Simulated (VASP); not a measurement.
**TaSO: single point with PBE+D3(BJ)**

Slab: TaSO, a slab with vacuum.

```xyz
3
Lattice="3.4486 0.0000 0.0000 -1.7243 2.9866 0.0000 0.0000 0.0000 32.0000" Properties=species:S:1:pos:R:3 pbc="T T T"
Ta    0.0000    0.0000   16.0000
O     0.0000    1.9910   17.4625
S     1.7243    0.9955   14.5375
```

The cell was built by a generator and needn't be a form met in nature.

```
Program                : VASP 6.6.1
Task                   : single point
Functional             : PBE
Dispersion             : D3(BJ)
Potentials or basis    : VASP PAW PBE potentials, release 64 (Ta_pv, O, S)
Cutoff                 : 520 eV
k mesh                 : 6 × 6 × 1
Occupations            : gaussian, width 0.1 eV
Spin                   : no spin polarisation
Dipole correction      : yes
Further INCAR settings : ALGO = Fast; EDIFF = 1e-06; NBANDS = 18
```

* Largest force: 4.779 eV/Å
* Band gap on the k mesh: none (metal or under the smearing width)
* Dispersion energy per atom: -0.176 eV

Forces in eV/Å, atoms in the order of the input:
```
Ta   0.000  0.000  4.634
O    0.000  0.000 -4.779
S    0.000  0.000  0.144
```

Levels at points of the mesh, in eV from the Fermi level:
```
           k point  band 9  band 10  band 11  band 12  band 13  band 14
(0.00, 0.00, 0.00)   -2.23    -1.60    -1.60     0.11     0.11     0.60
(0.50, 0.00, 0.00)   -3.35    -2.56    -2.22    -0.78     1.94     2.21
```

It took 65 s on 1 thread of Intel(R) Xeon(R) 6975P-C (Granite Rapids), with other jobs on the host, peak memory 0.47 GiB.

Caveat: an odd number of electrons without spin polarisation forces a metal; a magnetic or distorted state may lie lower. The run has no spin-orbit coupling, so splittings on Ta are missing.
